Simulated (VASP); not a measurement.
Method: PBEsol GGA, VASP's PBE PAW potentials (set 64) (plane waves; VASP).

VASP input:

### POSCAR
```
Ga
1
    2.0232695012    -3.5307281329     0.0000000000
    2.0232695012     3.5307281329    -0.0000000000
    0.0000000000     0.0000000000     4.1183250829
Ga
4
Direct
  0.1540477197   0.8459522803   0.9192372551
  0.3459522803   0.6540477197   0.4192372551
  0.6540477197   0.3459522803   0.5807627449
  0.8459522803   0.1540477197   0.0807627449
```

### KPOINTS
```
Regular mesh
0
Gamma
  9 9 8
0 0 0
```

**INCAR**
```
# general
SYSTEM =Ga
PREC   =Accurate
ENCUT  =500
LREAL  =.FALSE.   # projection in real space or not
LASPH  =.TRUE.

# electronic loop
EDIFF  =1E-6
NELM   =100
ALGO   =Normal   # blocked Davidson
LMAXMIX=4   # l cut-off of mixed one-centre charges

# smearing
ISMEAR =1
SIGMA  =0.1

# functional
GGA    =PS   # PBEsol

# ions
IBRION =2   # conjugate gradients
NSW    =40   # most ionic steps
ISIF   =3
EDIFFG =-0.02   # ionic stop
PSTRESS=450

# output
LWAVE  =.FALSE.
LCHARG =.FALSE.
```

POTCAR, in this order: Ga_d (PBE.64 set). Program: vasp_std.

Output of the run:

**OSZICAR**
```
...
DAV:   2    -0.112351935640E+02    0.91124E-03   -0.17183E-03  9340   0.715E-01    0.883E-02
DAV:   3    -0.112349798979E+02    0.21367E-03   -0.23203E-04  9220   0.245E-01    0.193E-02
DAV:   4    -0.112349533779E+02    0.26520E-04   -0.50728E-05  8697   0.921E-02    0.134E-03
DAV:   5    -0.112349535647E+02   -0.18681E-06   -0.24976E-06  5868   0.144E-02
   5 F= 0.42037355E+01 E0= 0.42037988E+01  d E =-.192315E+00
       N       E                     dE             d eps       ncg     rms          rms(c)
DAV:   1    -0.112374463971E+02   -0.24930E-02   -0.99938E-02  9334   0.237E+00    0.433E-01
DAV:   2    -0.112339088907E+02    0.35375E-02   -0.61685E-03  8560   0.136E+00    0.260E-01
DAV:   3    -0.112321845408E+02    0.17243E-02   -0.50728E-03 12193   0.841E-01    0.341E-02
DAV:   4    -0.112322195274E+02   -0.34987E-04   -0.10180E-03  8261   0.356E-01    0.259E-02
DAV:   5    -0.112322043385E+02    0.15189E-04   -0.14191E-04  9774   0.887E-02    0.835E-03
DAV:   6    -0.112322032209E+02    0.11175E-05   -0.12415E-05  8154   0.405E-02    0.168E-03
DAV:   7    -0.112322033317E+02   -0.11075E-06   -0.21076E-06  5735   0.203E-02
   6 F= 0.42030155E+01 E0= 0.42031019E+01  d E =-.719974E-03
       N       E                     dE             d eps       ncg     rms          rms(c)
DAV:   1    -0.112317467766E+02    0.45644E-03   -0.33832E-03  9320   0.437E-01    0.796E-02
DAV:   2    -0.112316266959E+02    0.12008E-03   -0.21114E-04  8604   0.253E-01    0.479E-02
DAV:   3    -0.112315682175E+02    0.58478E-04   -0.17190E-04 12305   0.154E-01    0.627E-03
DAV:   4    -0.112315693641E+02   -0.11467E-05   -0.33885E-05  8261   0.648E-02    0.475E-03
DAV:   5    -0.112315688924E+02    0.47175E-06   -0.48066E-06  6786   0.163E-02
   7 F= 0.42029929E+01 E0= 0.42030832E+01  d E =-.742590E-03
       N       E                     dE             d eps       ncg     rms          rms(c)
DAV:   1    -0.112090322137E+02    0.22537E-01   -0.97863E-02  9686   0.290E+00    0.287E-01
DAV:   2    -0.112076812318E+02    0.13510E-02   -0.69641E-03  9276   0.125E+00    0.137E-01
DAV:   3    -0.112072496725E+02    0.43156E-03   -0.10860E-03 12498   0.329E-01    0.367E-02
DAV:   4    -0.112072222945E+02    0.27378E-04   -0.16938E-04  8250   0.119E-01    0.100E-02
DAV:   5    -0.112072196499E+02    0.26446E-05   -0.14477E-05  9442   0.341E-02    0.174E-03
DAV:   6    -0.112072197011E+02   -0.51148E-07   -0.10668E-06  4981   0.103E-02
   8 F= 0.42025736E+01 E0= 0.42026785E+01  d E =-.419279E-03
       N       E                     dE             d eps       ncg     rms          rms(c)
DAV:   1    -0.112007875917E+02    0.64321E-02   -0.69614E-03  9718   0.778E-01    0.766E-02
DAV:   2    -0.112006912917E+02    0.96300E-04   -0.49266E-04  9241   0.333E-01    0.365E-02
DAV:   3    -0.112006606908E+02    0.30601E-04   -0.76929E-05 12430   0.880E-02    0.972E-03
DAV:   4    -0.112006588812E+02    0.18096E-05   -0.12260E-05  8234   0.321E-02    0.267E-03
DAV:   5    -0.112006587178E+02    0.16332E-06   -0.85477E-07  4841   0.897E-03
   9 F= 0.42025502E+01 E0= 0.42026572E+01  d E =-.442681E-03
       N       E                     dE             d eps       ncg     rms          rms(c)
DAV:   1    -0.112182467278E+02   -0.17588E-01   -0.50080E-02  9760   0.204E+00    0.185E-01
DAV:   2    -0.112177062923E+02    0.54044E-03   -0.31197E-03  9394   0.818E-01    0.861E-02
DAV:   3    -0.112175387425E+02    0.16755E-03   -0.42670E-04 12235   0.205E-01    0.238E-02
DAV:   4    -0.112175233877E+02    0.15355E-04   -0.66457E-05  8222   0.760E-02    0.494E-03
DAV:   5    -0.112175229480E+02    0.43969E-06   -0.53375E-06  8986   0.222E-02
  10 F= 0.42023382E+01 E0= 0.42024426E+01  d E =-.212065E-03
       N       E                     dE             d eps       ncg     rms          rms(c)
DAV:   1    -0.112198836395E+02   -0.23603E-02   -0.99021E-04  9902   0.288E-01    0.263E-02
DAV:   2    -0.112198725096E+02    0.11130E-04   -0.61280E-05  9295   0.115E-01    0.123E-02
DAV:   3    -0.112198688967E+02    0.36129E-05   -0.83481E-06 10524   0.294E-02    0.332E-03
DAV:   4    -0.112198685259E+02    0.37082E-06   -0.15340E-06  5067   0.128E-02
  11 F= 0.42023272E+01 E0= 0.42024309E+01  d E =-.223069E-03
       N       E                     dE             d eps       ncg     rms          rms(c)
DAV:   1    -0.112246034782E+02   -0.47346E-02   -0.39279E-03  9788   0.567E-01    0.517E-02
DAV:   2    -0.112245609740E+02    0.42504E-04   -0.23889E-04  9402   0.227E-01    0.242E-02
DAV:   3    -0.112245474291E+02    0.13545E-04   -0.33366E-05 12245   0.577E-02    0.662E-03
DAV:   4    -0.112245461191E+02    0.13100E-05   -0.51866E-06  7622   0.214E-02    0.136E-03
DAV:   5    -0.112245460679E+02    0.51166E-07   -0.40836E-07  4344   0.680E-03
  12 F= 0.42023189E+01 E0= 0.42024209E+01  d E =-.231275E-03
       N       E                     dE             d eps       ncg     rms          rms(c)
DAV:   1    -0.112255437181E+02   -0.99760E-03   -0.37414E-02  9241   0.128E+00    0.116E-01
DAV:   2    -0.112254111027E+02    0.13262E-03   -0.13731E-03 11476   0.467E-01    0.689E-02
DAV:   3    -0.112252912863E+02    0.11982E-03   -0.25539E-04 12189   0.210E-01    0.780E-03
DAV:   4    -0.112252948762E+02   -0.35899E-05   -0.64665E-05  8191   0.842E-02    0.589E-03
DAV:   5    -0.112252941951E+02    0.68104E-06   -0.71309E-06  7463   0.168E-02
  13 F= 0.42021242E+01 E0= 0.42022207E+01  d E =-.194745E-03
       N       E                     dE             d eps       ncg     rms          rms(c)
DAV:   1    -0.112292914848E+02   -0.39966E-02   -0.33615E-01  9220   0.385E+00    0.348E-01
DAV:   2    -0.112281103758E+02    0.11811E-02   -0.12456E-02 11363   0.140E+00    0.206E-01
DAV:   3    -0.112270386313E+02    0.10717E-02   -0.23101E-03 12188   0.627E-01    0.232E-02
DAV:   4    -0.112270722756E+02   -0.33644E-04   -0.58284E-04  8191   0.252E-01    0.174E-02
DAV:   5    -0.112270668118E+02    0.54637E-05   -0.64751E-05 10277   0.495E-02    0.566E-03
DAV:   6    -0.112270660449E+02    0.76692E-06   -0.55869E-06  6461   0.243E-02
  14 F= 0.42019340E+01 E0= 0.42019938E+01  d E =-.384956E-03
       N       E                     dE             d eps       ncg     rms          rms(c)
DAV:   1    -0.112061152275E+02    0.20952E-01   -0.94612E-02  9230   0.271E+00    0.223E-01
DAV:   2    -0.112053527912E+02    0.76244E-03   -0.54531E-03  9300   0.105E+00    0.976E-02
DAV:   3    -0.112051419702E+02    0.21082E-03   -0.73142E-04 11771   0.245E-01    0.283E-02
DAV:   4    -0.112051182121E+02    0.23758E-04   -0.86867E-05  8453   0.800E-02    0.618E-03
DAV:   5    -0.112051171400E+02    0.10721E-05   -0.51287E-06  9230   0.212E-02    0.123E-03
DAV:   6    -0.112051171204E+02    0.19612E-07   -0.29233E-07  4435   0.527E-03
  15 F= 0.42017949E+01 E0= 0.42018492E+01  d E =-.139061E-03
       N       E                     dE             d eps       ncg     rms          rms(c)
DAV:   1    -0.112046410916E+02    0.47605E-03   -0.44326E-05  9415   0.586E-02    0.479E-03
DAV:   2    -0.112046407319E+02    0.35964E-06   -0.22632E-06  5299   0.220E-02
  16 F= 0.42017947E+01 E0= 0.42018489E+01  d E =-.139302E-03
       N       E                     dE             d eps       ncg     rms          rms(c)
DAV:   1    -0.112121900953E+02   -0.75490E-02   -0.11318E-02  9612   0.948E-01    0.118E-01
DAV:   2    -0.112119932722E+02    0.19682E-03   -0.10727E-03  9122   0.507E-01    0.628E-02
DAV:   3    -0.112118960977E+02    0.97175E-04   -0.14487E-04 13445   0.148E-01    0.147E-02
DAV:   4    -0.112118937281E+02    0.23695E-05   -0.37295E-05  8205   0.536E-02    0.275E-03
DAV:   5    -0.112118938497E+02   -0.12163E-06   -0.45283E-06  8335   0.272E-02
  17 F= 0.42017233E+01 E0= 0.42017857E+01  d E =-.713862E-04
```

OUTCAR:
```
------------------------ aborting loop because EDIFF is reached ----------------------------------------
  FORCE on cell =-STRESS in cart. coord.  units (eV):
  Direction    XX          YY          ZZ          XY          YZ          ZX
  --------------------------------------------------------------------------------------
  Total       15.4209372     15.4653622     15.4909589      0.0000000      0.0000000      0.0000000
  in kB      450.2137071    451.5106941    452.2579887      0.0000000      0.0000000      0.0000000
  external PRESSURE =       1.3274633 kB  Pullay stress =     450.0000000 kB
  volume of cell :       54.88
      direct lattice vectors                 reciprocal lattice vectors
     1.970842635 -3.479173760  0.000000000     0.253698591 -0.143712282 -0.000000000
     1.970842635  3.479173760 -0.000000000     0.253698591  0.143712282  0.000000000
     0.000000000 -0.000000000  4.001700418     0.000000000  0.000000000  0.249893769
 POSITION                                       TOTAL-FORCE (eV/Angst)
 -----------------------------------------------------------------------------------
      1.97084      2.41244      3.69077         0.000000     -0.005331     -0.000288
      1.97084      1.06673      1.68992         0.000000      0.005331     -0.000288
      1.97084     -1.06673      2.31178         0.000000     -0.005331      0.000288
      1.97084     -2.41244      0.31093         0.000000      0.005331      0.000288
 -----------------------------------------------------------------------------------
    total drift:                                0.000000      0.000000      0.000000
  FREE ENERGIE OF THE ION-ELECTRON SYSTEM (eV)
  ---------------------------------------------------
  free  energy   TOTEN  =       -11.2118938497 eV

  energy  without entropy=      -11.2117067552  energy(sigma->0) =      -11.21183148
  enthalpy is  TOTEN    =         4.2017233019 eV   P V=       15.4136171516

 reached required accuracy - stopping structural energy minimisation
```
(Selected blocks of OUTCAR.)

CONTCAR:
```
Ga
   1.00000000000000
     1.9708426353677782   -3.4791737597716907    0.0000000000000000
     1.9708426353677782    3.4791737597716907   -0.0000000000000000
     0.0000000000000000   -0.0000000000000000    4.0017004175392268
  Ga
     4
Direct
     0.1533028615076653    0.8466971384923344    0.9222999194593470
     0.3466971384923346    0.6533028615076656    0.4222999194593471
     0.6533028615076656    0.3466971384923346    0.5777000805406530
     0.8466971384923344    0.1533028615076653    0.0777000805406528
```

OUTCAR:
```
 val. band max:        8.8057173423   @ k =  -0.2222   0.1111   0.1250

 cond. band min:       8.8695073037   @ k =   0.4444   0.4444   0.1250


 Fermi energy:         8.8275116114

 k-point     1 :       0.0000    0.0000    0.0000
  band No.  band energies     occupation
      1      -7.4107      2.00000
      2      -7.4092      2.00000
      3      -7.2666      2.00000
      4      -7.2317      2.00000
      5      -7.2138      2.00000
      6      -7.1886      2.00000
      7      -7.1495      2.00000
      8      -6.9366      2.00000
      9      -6.8800      2.00000
     10      -6.8716      2.00000
     11      -6.8500      2.00000
     12      -6.7494      2.00000
     13      -6.7391      2.00000
     14      -6.6645      2.00000
     15      -6.6066      2.00000
     16      -6.5067      2.00000
     17      -6.3835      2.00000
     18      -6.3761      2.00000
     19      -6.2842      2.00000
     20      -6.1938      2.00000
     21      -5.4370      2.00000
     22       3.9079      2.00000
     23       4.4887      2.00000
     24       6.2373      2.00000
     25       6.8237      2.00000
     26       8.1085      2.00000
     27       9.5295     -0.00000
     28       9.6608     -0.00000
     29       9.7037     -0.00000
     30      15.6427      0.00000
     31      16.1018      0.00000

 k-point     2 :       0.1111    0.0000    0.0000
  band No.  band energies     occupation
      1      -7.4210      2.00000
      2      -7.3954      2.00000
      3      -7.2669      2.00000
      4      -7.2331      2.00000
      5      -7.2135      2.00000
      6      -7.1801      2.00000
      7      -7.1459      2.00000
      8      -6.9737      2.00000
      9      -6.8893      2.00000
     10      -6.8869      2.00000
     11      -6.7997      2.00000
     12      -6.7719      2.00000
     13      -6.7205      2.00000
     14      -6.6684      2.00000
     15      -6.5948      2.00000
     16      -6.4910      2.00000
     17      -6.3900      2.00000
...
```

Energy and stress use the plane-wave basis of the starting cell.

The crystal is elemental Ga in the alpha structure, its stable phase at ambient pressure. This run relaxes it under an external pressure of 45 GPa, where other phases of gallium are stable, so the squeezed cell is hypothetical. The small gap between the printed band edges is read off the k-mesh and is narrower than the smearing, so it doesn't show that the crystal is a semiconductor. Symmetry was kept, so distortions that lower it aren't found.
